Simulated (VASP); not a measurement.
Given:

```yaml
crystal:
  lattice:
    - [5.15400, -1.79498, 0.50621]
    - [5.15400, 1.79498, 0.50621]
    - [4.23709, 0.00000, 3.47692]
  atoms:
    - { symbol: As, position: [0.21165, 0.21165, 0.21165] }
    - { symbol: As, position: [0.78835, 0.78835, 0.78835] }
```

All values below come from r2SCAN meta-GGA, VASP's PBE PAW potentials (set 64) (plane waves; VASP 6.6.1). Run with 520 eV cut-off, 10×10×10 Γ-centred mesh, tetrahedra with Blöchl corrections, potentials As.

Problem. Tabulate the total density of states (states/eV per cell) against energy (eV; zero at the valence-band maximum or, without a gap, the Fermi level).

Solution. 
```
E (eV) | DOS (states/eV)
    -9.96 | ######### 0.72
    -9.36 | ####### 0.56
    -8.76 | ####### 0.59
    -8.28 | ######### 0.73
    -7.68 |  0.00
    -7.08 |  0.00
    -6.48 |  0.00
    -5.88 |  0.00
    -5.28 | ##### 0.40
    -4.68 | ########################## 2.09
    -4.20 | ######### 0.71
    -3.60 | ################## 1.45
    -3.00 | ############### 1.21
    -2.40 | ################### 1.52
    -1.80 | ######################### 2.04
    -1.32 | ############ 0.98
    -0.72 | #### 0.35
    -0.12 | # 0.11
     0.48 |  0.00
     1.08 | ##### 0.41
     1.68 | ###################### 1.79
     2.28 | ####################### 1.90
     2.76 | ########### 0.86
     3.36 | ########################## 2.06
     3.96 | ############################## 2.42
```
Within 2 eV below the valence-band maximum the largest weight inside VASP's projection spheres is As p.

The compound is As in the a7 structure. It was relaxed first, which changed the volume by +32 %: the layers moved far apart, and a gap of 0.56 eV opened. Real grey arsenic has much closer layers and is a semimetal, so this density of states belongs to the expanded cell given above, not to the real crystal.
